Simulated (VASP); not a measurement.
VASP runs on TlCl (CsCl type) share one base input (PBE GGA, plane waves, VASP's PBE PAW potentials (set 64)) and change the settings named in each case.

### INCAR
```
ALGO  =  Normal
EDIFF  =  1E-6
ENCUT  =  400
GGA  =  PE
ISIF  =  2
ISMEAR  =  0
LASPH  =  T
LCHARG  =  F
LMAXMIX  =  4
LREAL  =  F
LWAVE  =  F
NELM  =  100
PREC  =  Accurate
SIGMA  =  0.05
SYSTEM  =  TlCl
```

**POSCAR**
```
TlCl
3.91680
  1.0000000000   0.0000000000   0.0000000000
  0.0000000000   1.0000000000   0.0000000000
  0.0000000000   0.0000000000   1.0000000000
Tl Cl
1 1
Cartesian
  0.0000000000   0.0000000000   0.0000000000
  0.5000000000   0.5000000000   0.5000000000
```

File KPOINTS:
```
K-points
0
Gamma
6 6 6
0 0 0
```

POTCAR, in this order: Tl_d Cl (PBE.64 set). Program: vasp_std.

```json
[
 {"change": "base run", "E(σ→0) (eV/atom)": "-3.0075", "irreducible k-points": "20"},
 {"change": "KPOINTS 3×3×3 Γ-centred mesh", "E(σ→0) (eV/atom)": "-3.0046", "irreducible k-points": "4"},
 {"change": "KPOINTS 4×4×4 Γ-centred mesh", "E(σ→0) (eV/atom)": "-3.0050", "irreducible k-points": "10"},
 {"change": "KPOINTS 7×7×7 Γ-centred mesh", "E(σ→0) (eV/atom)": "?", "irreducible k-points": "20"},
 {"change": "KPOINTS 8×8×8 Γ-centred mesh", "E(σ→0) (eV/atom)": "-3.0076", "irreducible k-points": "35"},
 {"change": "KPOINTS 12×12×12 Γ-centred mesh", "E(σ→0) (eV/atom)": "-3.0076", "irreducible k-points": "84"}
]
```

Task: Fill in the missing entries.

Result: 
- KPOINTS 7×7×7 Γ-centred mesh, E(σ→0) (eV/atom): -3.0077

Unless said otherwise, spin-orbit coupling is left out, though it shifts the bands of the heavy elements here.

Left out are runs that ran out of time, are held back, or changed the cell or the kind of run, fixed moments of cells without a moment, rows past the twelfth, gaps on odd meshes, pressures of charged cells and columns that move by less than the noise.

The compound is TlCl in the CsCl type structure. The cell was not relaxed at this level.
